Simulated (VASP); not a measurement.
Calculation: revPBE GGA, VASP's PBE PAW potentials (set 64) (plane waves; VASP 6.6.1).

VASP ran on this input.

**POSCAR**
```
Gd
3.7036290
  0.5000000796  -0.8660254798   0.0000000000
  0.5000000796   0.8660254798   0.0000000000
  0.0000000000   0.0000000000   1.5523892808
Gd
2
direct
  0.3333330000   0.6666670000   0.2500000000
  0.6666670000   0.3333330000   0.7500000000
```

INCAR:
```
ALGO  =  Normal
EDIFF  =  1E-7
ENCUT  =  520
GGA  =  RE
ICHARG  =  11
ISMEAR  =  0
LASPH  =  T
LCHARG  =  F
LMAXMIX  =  6
LORBIT  =  11
LREAL  =  F
LWAVE  =  F
NELM  =  100
PREC  =  Accurate
SIGMA  =  0.05
SYSTEM  =  Gd
```

File KPOINTS:
```
k-points along high-symmetry lines
10
Line-mode
Reciprocal
  0.000000   0.000000   0.000000 ! GAMMA
  0.000000   0.500000   0.000000 ! M

  0.000000   0.500000   0.000000 ! M
 -0.333333   0.666667   0.000000 ! K

 -0.333333   0.666667   0.000000 ! K
  0.000000   0.000000   0.000000 ! GAMMA

  0.000000   0.000000   0.000000 ! GAMMA
  0.000000   0.000000   0.500000 ! A

  0.000000   0.000000   0.500000 ! A
  0.000000   0.500000   0.500000 ! L

  0.000000   0.500000   0.500000 ! L
 -0.333333   0.666667   0.500000 ! H

 -0.333333   0.666667   0.500000 ! H
  0.000000   0.000000   0.500000 ! A

  0.000000   0.500000   0.500000 ! L
  0.000000   0.500000   0.000000 ! M

 -0.333333   0.666667   0.500000 ! H
 -0.333333   0.666667   0.000000 ! K
```

POTCAR, in this order: Gd_3 (PBE.64 set). Program: vasp_std. Read from the step before: CHGCAR.

The resulting files:

**OSZICAR**
```
       N       E                     dE             d eps       ncg     rms          rms(c)
DAV:   1     0.385867401934E+02    0.38587E+02   -0.89092E+03  2340   0.122E+03
DAV:   2    -0.708874620704E+01   -0.45675E+02   -0.44512E+02  2600   0.234E+02
DAV:   3    -0.884976181658E+01   -0.17610E+01   -0.16399E+01  3129   0.274E+01
DAV:   4    -0.888454765412E+01   -0.34786E-01   -0.34601E-01  2904   0.396E+00
DAV:   5    -0.888560041603E+01   -0.10528E-02   -0.10510E-02  3505   0.509E-01
DAV:   6    -0.888561476380E+01   -0.14348E-04   -0.14348E-04  3148   0.473E-02
DAV:   7    -0.888561498234E+01   -0.21854E-06   -0.21829E-06  3464   0.545E-03
DAV:   8    -0.888561498637E+01   -0.40257E-08   -0.38895E-08  2197   0.620E-04
   1 F= -.88856150E+01 E0= -.88826332E+01  d E =-.596365E-02
```

OUTCAR:
```
 val. band max:        3.2019026629   @ k =  -0.0741   0.5370   0.5000

 cond. band min:       3.2112995773   @ k =  -0.0741   0.5370   0.0000



 k-point     1 :       0.0000    0.0000    0.0000
  band No.  band energies     occupation
      1     -19.2407      2.00000
      2     -18.6768      2.00000
      3     -18.6768      2.00000
      4     -18.5634      2.00000
      5     -18.5634      2.00000
      6     -18.5107      2.00000
      7      -1.5375      2.00000
      8       1.1393      2.00000
      9       4.5392      0.00000
     10       4.7736      0.00000
     11       4.7736      0.00000
     12       5.1943      0.00000
     13       5.4546      0.00000

 k-point     2 :       0.0000    0.0556    0.0000
  band No.  band energies     occupation
      1     -19.2342      2.00000
      2     -18.6899      2.00000
      3     -18.6814      2.00000
      4     -18.5774      2.00000
      5     -18.5650      2.00000
      6     -18.5140      2.00000
      7      -1.4672      2.00000
      8       1.2062      2.00000
      9       4.4356      0.00000
     10       4.5774      0.00000
     11       4.8400      0.00000
     12       5.3379      0.00000
     13       5.3878      0.00000

 k-point     3 :       0.0000    0.1111    0.0000
  band No.  band energies     occupation
      1     -19.2149      2.00000
      2     -18.7276      2.00000
      3     -18.6945      2.00000
      4     -18.6173      2.00000
      5     -18.5697      2.00000
      6     -18.5239      2.00000
      7      -1.2611      2.00000
      8       1.3975      2.00000
      9       4.1535      0.00000
     10       4.2242      0.00000
     11       5.0378      0.00000
     12       5.1607      0.00000
     13       5.5641      0.00000

 k-point     4 :       0.0000    0.1667    0.0000
  band No.  band energies     occupation
      1     -19.1841      2.00000
      2     -18.7856      2.00000
      3     -18.7139      2.00000
      4     -18.6769      2.00000
...
```

The 4f electrons are frozen in the core of the lanthanide potential, so 4f levels and their magnetism are missing. The run is also not spin-polarised, though real Gd is ferromagnetic at low temperature. Gd is a metal: the band edges printed above are only levels next to the Fermi level on this k-path, not the edges of a gap. The density is held fixed in this step, so its total energy and stress have no physical meaning.

The compound is Gd in the hcp structure. It was relaxed first.
